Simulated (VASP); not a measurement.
Level of theory: PBE GGA with D3 dispersion (zero damping), VASP's PBE PAW potentials (set 64) (plane waves; VASP).

The input files of a VASP run:

File POSCAR:
```
EuO
1
    0.0000000000     2.5139385131     2.5139385131
    2.5139385131     0.0000000000     2.5139385131
    2.5139385131     2.5139385131     0.0000000000
Eu O
1 1
Direct
  0.0000000000   0.0000000000   0.0000000000
  0.5000000000   0.5000000000   0.5000000000
```

**INCAR**
```
SYSTEM = EuO
PREC = Accurate; ENCUT = 520; LREAL = F
LASPH = T
EDIFF = 1E-7; NELM = 100; ALGO = Normal
LMAXMIX = 6
ISMEAR = 0; SIGMA = 0.05
GGA = PE; IVDW = 11
ISIF = 2
LWAVE = F; LCHARG = F
```

KPOINTS:
```
Automatic mesh
0
Gamma
9 9 9
0 0 0
```

POTCAR, in this order: Eu_2 O (PBE.64 set). Program: vasp_std.

Output

File OUTCAR:
```
 ion  position               nearest neighbor table
   1  0.000  0.000  0.000-   2 2.51   2 2.51   2 2.51   2 2.51   2 2.51   2 2.51
   2  0.500  0.500  0.500-   1 2.51   1 2.51   1 2.51   1 2.51   1 2.51   1 2.51
  LATTYP: Found a face centered cubic cell.
 ALAT       =     5.0278770262
 Subroutine PRICEL returns:
 Original cell was already a primitive cell.
 Subroutine GETGRP returns: Found 48 space group operations
The static configuration has the point symmetry O_h .
The dynamic configuration has the point symmetry O_h .
 Subroutine INISYM returns: Found 48 space group operations
 Subroutine IBZKPT returns following result:
 Found     35 irreducible k-points:

 Following reciprocal coordinates:
            Coordinates               Weight
  0.000000  0.000000  0.000000      1.000000
  0.111111  0.000000  0.000000      8.000000
  0.222222  0.000000  0.000000      8.000000
  0.333333  0.000000  0.000000      8.000000
  0.444444  0.000000  0.000000      8.000000
  0.111111  0.111111  0.000000      6.000000
  0.222222  0.111111  0.000000     24.000000
  0.333333  0.111111  0.000000     24.000000
  0.444444  0.111111  0.000000     24.000000
 -0.444444  0.111111  0.000000     24.000000
 -0.333333  0.111111  0.000000     24.000000
 -0.222222  0.111111  0.000000     24.000000
 -0.111111  0.111111  0.000000     12.000000
  0.222222  0.222222  0.000000      6.000000
  0.333333  0.222222  0.000000     24.000000
  0.444444  0.222222  0.000000     24.000000
 -0.444444  0.222222  0.000000     24.000000
 -0.333333  0.222222  0.000000     24.000000
 -0.222222  0.222222  0.000000     12.000000
  0.333333  0.333333  0.000000      6.000000
  0.444444  0.333333  0.000000     24.000000
 -0.444444  0.333333  0.000000     24.000000
 -0.333333  0.333333  0.000000     12.000000
  0.444444  0.444444  0.000000      6.000000
 -0.444444  0.444444  0.000000     12.000000
  0.333333  0.222222  0.111111     24.000000
  0.444444  0.222222  0.111111     48.000000
 -0.444444  0.222222  0.111111     48.000000
  0.444444  0.333333  0.111111     24.000000
 -0.444444  0.333333  0.111111     48.000000
 -0.333333  0.333333  0.111111     48.000000
 -0.222222  0.333333  0.111111     24.000000
 -0.444444  0.444444  0.111111     24.000000
 -0.333333  0.444444  0.111111     24.000000
 -0.333333  0.444444  0.222222     24.000000
   k-points           NKPTS =     35   k-points in BZ     NKDIM =     35   number of bands    NBANDS=     11
   number of dos      NEDOS =    301   number of ions     NIONS =      2
   total plane-waves  NPLWV =  21952
   dimension x,y,z NGX =    28 NGY =   28 NGZ =   28
   dimension x,y,z NGXF=    56 NGYF=   56 NGZF=   56
   ions per type =               1   1
   PREC   = accura    normal or accurate (medium, high low for compatibility)
   ISTART =      0    job   : 0-new  1-cont  2-samecut
   ICHARG =      2    charge: 1-file 2-atom 10-const
   ISPIN  =      1    spin polarized calculation?
   LNONCOLLINEAR =      F non collinear calculations
   LSORBIT =      F    spin-orbit coupling
   INIWAV =      1    electr: 0-lowe 1-rand  2-diag
   ENCUT  =  520.0 eV  38.22 Ry    6.18 a.u.   6.61  6.61  6.61*2*pi/ulx,y,z
   NELM   =    100;   NELMIN=  2; NELMDL= -5     # of ELM steps
   EDIFF  = 0.1E-06   stopping-criterion for ELM
   LREAL  =      F    real-space projection
   NLSPLINE    = F    spline interpolate recip. space projectors
   LMAXMIX     =    6 max onsite mixed and CHGCAR
   VOSKOWN=      0    Vosko Wilk Nusair interpolation
   EDIFFG = 0.1E-05   stopping-criterion for IOM
   NSW    =      0    number of steps for IOM
   NBLOCK =      1;   KBLOCK =      1    inner block; outer block
   IBRION =     -1    ionic relax: 0-MD 1-quasi-New 2-CG
...
```

OSZICAR:
```
       N       E                     dE             d eps       ncg     rms          rms(c)
DAV:   1     0.960466982648E+02    0.96047E+02   -0.62453E+03   802   0.121E+03
DAV:   2    -0.633598832000E+01   -0.10238E+03   -0.94680E+02  1191   0.326E+02
DAV:   3    -0.150186716273E+02   -0.86827E+01   -0.85848E+01  1200   0.100E+02
DAV:   4    -0.151352189371E+02   -0.11655E+00   -0.11630E+00  1212   0.981E+00
DAV:   5    -0.151361200789E+02   -0.90114E-03   -0.90093E-03  1099   0.693E-01    0.156E+01
DAV:   6    -0.133056315246E+02    0.18305E+01   -0.13239E+01  1222   0.295E+01    0.158E+01
DAV:   7    -0.132030710823E+02    0.10256E+00   -0.58328E-01  1180   0.719E+00    0.943E+00
DAV:   8    -0.132127484036E+02   -0.96773E-02   -0.80939E-02  1195   0.384E+00    0.611E-01
DAV:   9    -0.132124612531E+02    0.28715E-03   -0.29993E-03  1022   0.533E-01    0.114E-01
DAV:  10    -0.132128916641E+02   -0.43041E-03   -0.63111E-04  1133   0.291E-01    0.971E-02
DAV:  11    -0.132129028617E+02   -0.11198E-04   -0.46776E-05  1206   0.836E-02    0.349E-02
DAV:  12    -0.132129071988E+02   -0.43371E-05   -0.66762E-06   860   0.235E-02    0.144E-03
DAV:  13    -0.132129073430E+02   -0.14423E-06   -0.14025E-07   975   0.377E-03    0.939E-04
DAV:  14    -0.132129074109E+02   -0.67869E-07   -0.32650E-08   610   0.231E-03
   1 F= -.13654313E+02 E0= -.13654313E+02  d E =-.272404E-11
```

File OUTCAR:
```
------------------------ aborting loop because EDIFF is reached ----------------------------------------
 Edisp (eV)   -0.44141
  FORCE on cell =-STRESS in cart. coord.  units (eV):
  Direction    XX          YY          ZZ          XY          YZ          ZX
  --------------------------------------------------------------------------------------
  Total      -1.20222    -1.20222    -1.20222     0.00000     0.00000     0.00000
  in kB     -60.61776   -60.61776   -60.61776     0.00000     0.00000     0.00000
  external pressure =      -60.62 kB  Pullay stress =        0.00 kB
  volume of cell :       31.78
      direct lattice vectors                 reciprocal lattice vectors
     0.000000000  2.513938513  2.513938513    -0.198891102  0.198891102  0.198891102
     2.513938513  0.000000000  2.513938513     0.198891102 -0.198891102  0.198891102
     2.513938513  2.513938513  0.000000000     0.198891102  0.198891102 -0.198891102
  FREE ENERGIE OF THE ION-ELECTRON SYSTEM (eV)
  ---------------------------------------------------
  free  energy   TOTEN  =       -13.6543128713 eV

  energy  without entropy=      -13.6543128713  energy(sigma->0) =      -13.65431287
```
(Selected blocks of OUTCAR.)

The 4f electrons are frozen in the core of the lanthanide potential, so 4f levels, which can set the real gap, and their magnetism are missing.

The compound is EuO in the rock salt structure. This cell is one point of a volume scan, at 1.06 of the reference volume.
